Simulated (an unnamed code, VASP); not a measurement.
# WO2 in two plane-wave programs, part 2 of 2

Wanted: the spread between two codes on one cell, functional and k mesh. The cell is taken from a series of runs on this material, whose earlier steps may have relaxed, scaled, displaced or heated it; both programs get it as it stands.

VASP 6.6.1 and the unnamed code.

So far: The structure; VASP: zone-centre phonons, LDA.

## Step 3: unnamed code: zone-centre phonons, LDA

Level of this step: the unnamed code beside VASP: Kohn-Sham DFT, plane waves, LDA (unnamed code).

The unnamed code runs on its PAW soft_1 files.

The same cell, functional (in two slightly different forms) and mesh now go to the unnamed code, which takes its cutoff from its data sets.

input.yaml

```yaml
crystal:
  lattice:
    - [2.9323622913, 0.0, 0.0]
    - [-1.4661811456, 2.5395002374, 0.0]
    - [0.0, 0.0, 28.7]
  atoms:
    - { symbol: W, position: [0.3333333333, 0.6666666667, 0.3484320557] }
    - { symbol: O, position: [0.6666666667, 0.3333333333, 0.3895753951] }
    - { symbol: O, position: [0.6666666667, 0.3333333333, 0.3072887164] }
  periodic: [true, true, false]
kpoints:
  mp_grid: { grid: [12, 12, 1] }
hamiltonian:
  xc: lda
  pseudopotentials: { kind: paw, paw: { folder: soft_1 }, xc_functional: pbe }
scf:
  occupations: { method: fixed }
output:
  eigenvalues: true
phonons:
  method: dfpt
```

The run is started by

```bash
dft run input.yaml --threads 4 --pin off --max-ram 16384MiB --backend cpu --events-out ev --progress --plain --runs-dir out
```

Numbers of over 12 decimals in the logs are rounded to 6 here.

Output:

```text
Warning: crystal.symmetry: narrowed to the stabiliser of the run's FFT grids — unitary ops 12 → 6. A phonons.method: dfpt run fills in the rows of the dynamical matrix that it does not solve by its symmetry operations, which is exact only for operations that map its FFT grids onto themselves: filled in by any other, the frequencies could depend on the order in which like atoms are typed, or, by more than the grids' own error, on where the crystal sits among the grids' points. Excluded: 6 operations. The run can therefore solve more perturbations, solve them on more k-points, or both, and cost more. [rest of the remark cut]
Engine: dft, aarch64-unknown-linux-gnu
Pseudopotentials: kind: paw
Pseudopotential: W, paw, valence charge 14, recommended cutoff 420 eV (normal), soft_1/W.paw
Pseudopotential: O, paw, valence charge 6, recommended cutoff 420 eV (normal), soft_1/O.paw
Functional definition: SPW92
  exchange = slater_x
  correlation = pw_c
Crystal: 3 atoms, lattice volume = 213.721 Å³
Basis set: ecut = 420 eV, 4127 PW (Γ), exchange–correlation on 40×40×384 points (8 copies of the dense FFT grid, shifted against one another)
Bands: 17, of which v1, the nominal top of the filled ones, is band 13 counted from 1 (12 counted from 0)
Symmetry: 12 space group operations
k-points: 43 of 144 (irreducible under 2 space group operations, time reversal used)
Non-local potential: W, projectors of the file, l = 0: 3, l = 1: 2, l = 2: 2, l = 3: 1
Non-local potential: O, projectors of the file, l = 0: 2, l = 1: 2, l = 2: 1
PAW form: soft (Blöchl's): semilocal exchange-correlation on the pseudo side does not see the compensation charge
PAW frozen core: W, regenerated for the run's functional, and the local potential with it (the file was generated under x = pbe(κ = 0.804, μ = 0.219515), c = pbe(β = 0.066725))
PAW frozen core: O, regenerated for the run's functional, and the local potential with it (the file was generated under x = pbe(κ = 0.804, μ = 0.219515), c = pbe(β = 0.066725))
PAW one-centre angular grid: W, 590 points (default); XC on 64 Gauss nodes
PAW one-centre angular grid: O, 110 points (default); XC on 64 Gauss nodes
Initial density: superposition of atomic densities (neutral atoms: chi_scale 0, normalization atom)
Initial wavefunctions: pseudopotential atomic-orbital guess
Functional: x = slater, c = lda
SCF iter   1: F=—  HF=-11244.307128 eV  |F-HF|=—  |Δ(HF+E_count)|=         —  Δρ=6.66e-2  dr2=1.06e1  ethr=3.10e-3  ⟨swp⟩=7.5  Hψ=4955  notcnv=0  defer=70
preconditioner: auto → none  [insulator: Δε(μ)=1.316 eV  Ē_g=12.988 eV  n_scr=16 (ndim 8)  ℏωp=10.8 eV  f_vac=0.802  ε∞_Penn≈1.7]
SCF iter   2: F=—  HF=-11244.743665 eV  |F-HF|=—  |Δ(HF+E_count)|=   4.37e-1  Δρ=8.52e-2  dr2=1.66e1  ethr=3.10e-3  ⟨swp⟩=6.1  Hψ=3221  notcnv=0  defer=68
SCF iter   3: F=—  HF=-11241.852866 eV  |F-HF|=—  |Δ(HF+E_count)|=    2.89e0  Δρ=1.59e-2  dr2=1.87e-1  ethr=3.10e-3  ⟨swp⟩=5.2  Hψ=2726  notcnv=0  defer=72
SCF iter   4: F=—  HF=-11241.822885 eV  |F-HF|=—  |Δ(HF+E_count)|=   3.00e-2  Δρ=6.07e-3  dr2=8.38e-2  ethr=7.21e-4  ⟨swp⟩=3.9  Hψ=1885  notcnv=0  defer=81
SCF iter   5: F=—  HF=-11241.809420 eV  |F-HF|=—  |Δ(HF+E_count)|=   1.35e-2  Δρ=2.47e-3  dr2=2.18e-2  ethr=3.22e-4  ⟨swp⟩=3.1  Hψ=1231  notcnv=0  defer=86
SCF iter   6: F=—  HF=-11241.805222 eV  |F-HF|=—  |Δ(HF+E_count)|=   4.20e-3  Δρ=8.02e-4  dr2=1.49e-3  ethr=8.39e-5  ⟨swp⟩=3.7  Hψ=1753  notcnv=0  defer=86
SCF iter   7: F=—  HF=-11241.804879 eV  |F-HF|=—  |Δ(HF+E_count)|=   3.44e-4  Δρ=9.84e-5  dr2=1.46e-5  ethr=5.74e-6  ⟨swp⟩=4.0  Hψ=1818  notcnv=0  defer=86
SCF iter   8: F=—  HF=-11241.804877 eV  |F-HF|=—  |Δ(HF+E_count)|=   1.47e-6  Δρ=3.34e-5  dr2=1.45e-6  ethr=5.60e-8  ⟨swp⟩=3.6  Hψ=1712  notcnv=0  defer=86
SCF iter   9: F=—  HF=-11241.804975 eV  |F-HF|=—  |Δ(HF+E_count)|=   9.75e-5  Δρ=1.27e-5  dr2=1.74e-7  ethr=5.58e-9  ⟨swp⟩=3.4  Hψ=1614  notcnv=0  defer=85
SCF iter  10: F=—  HF=-11241.804975 eV  |F-HF|=—  |Δ(HF+E_count)|=   7.82e-8  Δρ=2.26e-6  dr2=4.67e-9  ethr=6.71e-10  ⟨swp⟩=3.4  Hψ=1596  notcnv=0  defer=84
SCF iter  11: F=—  HF=-11241.804975 eV  |F-HF|=—  |Δ(HF+E_count)|=   2.48e-9  Δρ=2.59e-7  dr2=1.09e-10  ethr=1.80e-11  ⟨swp⟩=4.2  Hψ=1886  notcnv=0  defer=82
SCF iter  12: F=-11241.804975 eV  HF=-11241.804975 eV  |F-HF|=3.09e-11  |Δ(HF+E_count)|=  1.09e-11  Δρ=1.25e-7  dr2=1.73e-11  ethr=1.00e-12  ⟨swp⟩=19.1  Hψ=7103  notcnv=0
SCF 1 converged in 12 iterations: F = -11241.804975 eV  dr2 = 1.73e-11
  greatest PAW one-centre occupation: 0.999 electrons in one spin orbital (limit 2), on the W atom at site 0 (counted from 0), in its partial waves of l = 0
DFPT response loops at Γ: preconditioner auto → none (the input reference at scf.mixing.eps_inf says where Resta's filter doesn't serve); β = 0.50; Broyden in place of MSR1
SCF converged after 12 iterations
Free energy (F): -11241.804975 eV
Harris-Foulkes:  -11241.804975 eV  (|F-HF|=3.09e-11)
Internal energy: -11241.804975 eV  (E = F + TS)
E sigma→0 (E₀):  -11241.804975 eV
Fermi energy:    -6.114926 eV
--- Per-component energies (eV) ---
  E_band       = -708.044486
  E_kinetic    = 750.377548
  E_local      = -51483.726021  (includes V_loc(G=0)·N_el)
  E_nonlocal   = 88.232606
  E_hartree    = 25299.726327
  E_xc         = -403.838365
  E_vxc        = -408.886565  (∫ρ·V_xc dr)
  E_paw        = -8626.051669  (= ΣΔE_a)
  E_vpaw       = -253.496349  (= ΣTr[D̂ρ^β])
  E_aug_tail   = 0.001739  (compensation charges beyond the density's cutoff)
  E_ewald      = 23132.995769
  E_core_change = 0.477092  (= ΣΔE_core)
  E_smearing   = -0.000000  (= −TS)
  E_closure    = 0.000000  (closes the sum)
  Σ components = -11241.804975   (vs F -11241.804975, Δ=0.00e0)
--- Band table (eV; the first three rows and the last of 43) ---
  k-point 0: bands = [... 9 lower, -11.3070, -11.3070, -9.7269, -6.1149, -4.4561, -4.4561, -4.3777, -4.0452]
  k-point 1: bands = [... 9 lower, -11.4681, -11.4299, -9.6307, -6.4059, -4.4485, -4.2859, -4.1644, -3.9565]
  k-point 2: bands = [... 9 lower, -11.8169, -11.7393, -9.5092, -7.1148, -4.4045, -4.2744, -3.9358, -3.3882]
  k-point 42: bands = [... 9 lower, -11.4866, -11.4210, -9.7042, -8.5971, -4.8133, -3.3008, -2.9300, -1.7432]
--- Phonons (Γ-DFPT): 6 representative perturbations + reference, on 43 of 144 k-points (Σ response iterations 27) ---
  ASR residual: 6.574e-5 → 0.000e0 eV/Å²; symmetrization residual: 5.281e-6 eV/Å²
  The last average, over the group as it would stand without the narrowing to the FFT grids, took up to 9.634e-7 eV/Å² of the zone centre's force constants
  ASR residual per site (eV/Å²): 6.57e-5 3.59e-5 3.61e-5
  Γ frequencies (cm⁻¹): 0.00 0.00 0.00 436.24 436.24 440.39 440.39 643.73 713.54
  non-analytic LO–TO correction: not included (Born effective charges unavailable; polar crystals: no LO–TO splitting at Γ)
```

Elapsed: 24 s, on 4 threads of Arm Neoverse V2, shared host; peak memory 0.77 GiB.

In the SCF lines HF is the Harris–Foulkes energy and dr2 the Hartree energy of the density residual, in eV; the loop may stop once dr2 is under the threshold and the program's other checks hold. Hψ counts applications of the Hamiltonian.

## Step 4: Side by side

Known differences besides the potentials themselves: fixed occupations in the unnamed code, narrow Gaussian smearing in VASP; the unnamed code cuts the interaction across the vacuum, VASP repeats the sheet without a dipole correction; the data sets hold 26 valence electrons in the unnamed code (on its PAW soft_1 files) and 18 in VASP; the cutoff is 420 eV in the unnamed code and 600 eV in VASP; VASP's log shows a relativistic correction to its local exchange, the unnamed code's none. Total energies have different zeros and are not compared.

Compared:

```csv
quantity,unnamed code,VASP,difference
optical mode 1 to 2 (cm⁻¹),436.2,451.0,-3.28 %
optical mode 3 to 4 (cm⁻¹),440.4,451.9,-2.56 %
optical mode 5 (cm⁻¹),643.7,648.4,-0.71 %
optical mode 6 (cm⁻¹),713.5,721.6,-1.12 %
```

Modes are paired by rising frequency, not by their patterns, so a pair may set unlike modes beside each other; they are those without the splitting of longitudinal modes. Where the cell holds vacuum, a pressure given here is an average over it and none of the material.

## Step 5: Outcome

| Item | Value |
| --- | --- |
| r.m.s. difference of the optical zone-centre modes, each program's sorted by frequency (zone-centre phonons, LDA) | 11 cm⁻¹ |
| difference in optical mode 1 to 2 (zone-centre phonons, LDA) | -3.3 % |

**Reading.** The r.m.s. difference of the optical zone-centre modes, each program's sorted by frequency is 11 cm⁻¹ (zone-centre phonons, LDA). The data sets hold unlike numbers of valence electrons (26 in the unnamed code and 18 in VASP), so part of the differences may come from the potentials. Among the rows given in per cent, the largest difference of the zone-centre phonons, LDA pair is in optical mode 1 to 2, -3.3 %. How closely two codes agree says nothing of how well the functional describes the real material.

[Lines on the potential files, build, host, timing and source positions are cut from VASP's logs without a mark.]

[Logs are printed without paths, hosts, clocks, repeated set-up lines and the standing remarks that a program may print on its own settings, such as how far it seeks lower states.]

[Hosts, paths, dates, database ids (printed as entryN), source tags and the programs' standing remarks are cut or masked in the printed files.]

[VASP runs that did not converge can be left out without a line of their own.]
